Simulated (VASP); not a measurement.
Set up this calculation in VASP 6.6.1, as the native input.

| Item | Value |
| --- | --- |
| Task | relaxation of the atoms |
| Functional | revPBE |
| Potentials or basis | VASP PAW PBE potentials, release 64 (I, Ga_d) |
| Cutoff | 520 eV |
| k mesh | 1 × 1 × 1 |
| Occupations | gaussian, width 0.01 eV |
| Spin | no spin polarisation |
| Further INCAR settings | ALGO = Normal; EDIFF = 1e-06; IBRION = 2; EDIFFG = -0.02; NSW = 60 |

The structure of I3Ga lies in POSCAR:

```
GaI3
1.0
   12.0000000000      0.0000000000      0.0000000000
    0.0000000000     14.0000000000      0.0000000000
    0.0000000000      0.0000000000     12.0000000000
I Ga
3 1
Cartesian
    7.4986500000      6.7129500200      7.5051999600
    4.5273500400      4.9509500600      4.9857999600
    5.5069500000      9.0910499400      4.5627999600
    5.8443500400      6.9182499400      5.6846000400
```

One way to write it, as run:

INCAR

```
SYSTEM = GaI3
ALGO = Normal ; EDIFF = 1E-6
EDIFFG = -0.02 ; ENCUT = 520
GGA = RE ; IBRION = 2
ISIF = 2 ; ISMEAR = 0
LASPH = .TRUE. ; LCHARG = .FALSE.
LREAL = .FALSE. ; LWAVE = .FALSE.
NELM = 60 ; NSW = 60
PREC = Accurate ; SIGMA = 0.01
```

KPOINTS

```
k-points
0
G
  1 1 1
  0 0 0
```

Potentials or basis: VASP PAW PBE potentials, release 64 (I, Ga_d).

Command:

```bash
$ cat potpaw_PBE.64/I/POTCAR potpaw_PBE.64/Ga_d/POTCAR > POTCAR
$ mpirun -np 1 vasp_gam > vasp.out
```

Results of the run:

```
Energy gained by relaxing       : 4.9 meV/atom
Ionic steps                     : 3
Largest force after relaxing    : 0.016 eV/Å
Gap between the frontier levels : 3.05 eV
```

Caveat: the PAW data sets were made with another functional, which shifts forces and pressure a little; spin-orbit coupling is left out, which moves the levels of the heavy elements.

It took 2.8 min on 1 thread of AMD EPYC 9R45 96-Core Processor (Zen 5) (shared host), peak memory 1.6 GiB.
